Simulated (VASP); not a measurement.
These are PBE GGA, VASP's PBE PAW potentials (set 64) (plane waves; VASP 6.6.1) values and carry that method's errors.

A VASP calculation is set up with these files.

**KPOINTS**
```
K-points
0
Gamma
 10 10 5
0 0 0
```

### INCAR
```
ALGO=Normal
EDIFF=1E-8
ENCUT=400
GGA=PE
IBRION=8
ISMEAR=0
LASPH=.TRUE.
LCHARG=.FALSE.
LEPSILON=.TRUE.
LMAXMIX=4
LREAL=.FALSE.
LWAVE=.FALSE.
NELM=100
NSW=1
PREC=Accurate
SIGMA=0.01
SYSTEM=SnS2
```

File POSCAR:
```
SnS2
13.1147670
  0.1411430958  -0.2444670350   0.0000000000
  0.1411430958   0.2444670350   0.0000000000
  0.0000000000   0.0000000000   0.4999999854
Sn S
1 2
Direct
  1.0000000000   1.0000000000   0.0000000000
  0.3333330000   0.6666670000   0.2252964818
  0.6666670000   0.3333330000   0.7747035182
```

POTCAR, in this order: Sn_d S (PBE.64 set). Program: vasp_std.

Output

### OUTCAR
```


 HEAD OF MICROSCOPIC STATIC DIELECTRIC TENSOR (INDEPENDENT PARTICLE, excluding Hartree and local field effects)
 ------------------------------------------------------
           8.101043    -0.000000     0.000000
           0.000000     8.101045     0.000000
           0.000000     0.000000     6.596253
 ------------------------------------------------------

 MACROSCOPIC STATIC DIELECTRIC TENSOR (including local field effects in DFT)
 ------------------------------------------------------
           7.541334     0.000000     0.000000
           0.000000     7.541335     0.000000
           0.000000     0.000000     3.945323
 ------------------------------------------------------

 PIEZOELECTRIC TENSOR (including local field effects)  for field in x, y, z        (e  Angst)
          XX          YY          ZZ          XY          YZ          ZX
  --------------------------------------------------------------------------------
  x     0.00000     0.00000     0.00000     0.00000     0.00000     0.00000
  y     0.00000     0.00000     0.00000     0.00000     0.00000     0.00000
  z     0.00000     0.00000     0.00000     0.00000     0.00000     0.00000

 PIEZOELECTRIC TENSOR (including local field effects)  for field in x, y, z        (C/m^2)
          XX          YY          ZZ          XY          YZ          ZX
  --------------------------------------------------------------------------------
  x     0.00000     0.00000     0.00000     0.00000     0.00000     0.00000
  y     0.00000     0.00000     0.00000     0.00000     0.00000     0.00000
  z     0.00000     0.00000     0.00000     0.00000     0.00000     0.00000

 BORN EFFECTIVE CHARGES (including local field effects) (in |e|, cummulative output)
 ---------------------------------------------------------------------------------
 ion    1
    1     4.90416     0.00000     0.00000
    2     0.00000     4.90416     0.00000
    3     0.00000    -0.00000     1.33539
 ion    2
    1    -2.45208     0.00000     0.00000
    2     0.00000    -2.45208     0.00000
    3     0.00000     0.00000    -0.66769
 ion    3
    1    -2.45208     0.00000    -0.00000
    2     0.00000    -2.45208     0.00000
    3     0.00000     0.00000    -0.66769

   1 f  =    9.984728 THz    62.735894 2PiTHz  333.054662 cm-1    41.293497 meV

   2 f  =    8.877168 THz    55.776893 2PiTHz  296.110461 cm-1    36.713002 meV

   3 f  =    5.791633 THz    36.389901 2PiTHz  193.188069 cm-1    23.952257 meV

   4 f  =    5.791632 THz    36.389898 2PiTHz  193.188052 cm-1    23.952255 meV

   5 f  =    5.653457 THz    35.521719 2PiTHz  188.579030 cm-1    23.380809 meV

   6 f  =    5.653457 THz    35.521715 2PiTHz  188.579013 cm-1    23.380807 meV

   7 f/i=    0.013608 THz     0.085498 2PiTHz    0.453898 cm-1     0.056276 meV

   8 f/i=    0.013608 THz     0.085498 2PiTHz    0.453898 cm-1     0.056276 meV

   9 f/i=    0.018614 THz     0.116955 2PiTHz    0.620893 cm-1     0.076981 meV

 MACROSCOPIC STATIC DIELECTRIC TENSOR IONIC CONTRIBUTION
 ------------------------------------------------------
           9.754305     0.000000    -0.000000
           0.000000     9.754306    -0.000000
          -0.000000    -0.000000     0.244701
 ------------------------------------------------------

 ELASTIC MODULI CONTR FROM IONIC RELAXATION (kBar)
 Direction    XX          YY          ZZ          XY          YZ          ZX
 --------------------------------------------------------------------------------
 XX        -166.2749   -166.0108   -382.2811     -0.0000     -5.8588     -0.0000
 YY        -166.0108   -166.2749   -382.2811     -0.0000      5.8588     -0.0000
 ZZ        -382.2811   -382.2811   -879.5975     -0.0000      0.0000     -0.0000
 XY          -0.0000     -0.0000     -0.0000     -0.1320      0.0000     -7.3489
 YZ          -5.8588      5.8588      0.0000      0.0000   -259.9766      0.0000
 ZX          -0.0000     -0.0000     -0.0000     -7.3489      0.0000   -409.0362
 --------------------------------------------------------------------------------

 PIEZOELECTRIC TENSOR IONIC CONTR  for field in x, y, z        (C/m^2)
          XX          YY          ZZ          XY          YZ          ZX
  --------------------------------------------------------------------------------
  x    -0.00000    -0.00000    -0.00000     0.00000     0.00000     0.00000
  y    -0.00000     0.00000     0.00000     0.00000    -0.00000     0.00000
  z    -0.00000    -0.00000    -0.00000     0.00000     0.00000     0.00000
```
(Selected blocks of OUTCAR.)

The dielectric response may not be converged in the k-mesh; for small gaps it tends to come out too large. Tensors are in the Cartesian frame of the cell as typed. Without a dispersion term in the relaxation, distances and binding between the weakly bound layers, chains or molecules are unreliable, and so is what depends on them.

The compound is SnS2 in the 1T layered structure. It was relaxed first, which changed the volume by +14 %.
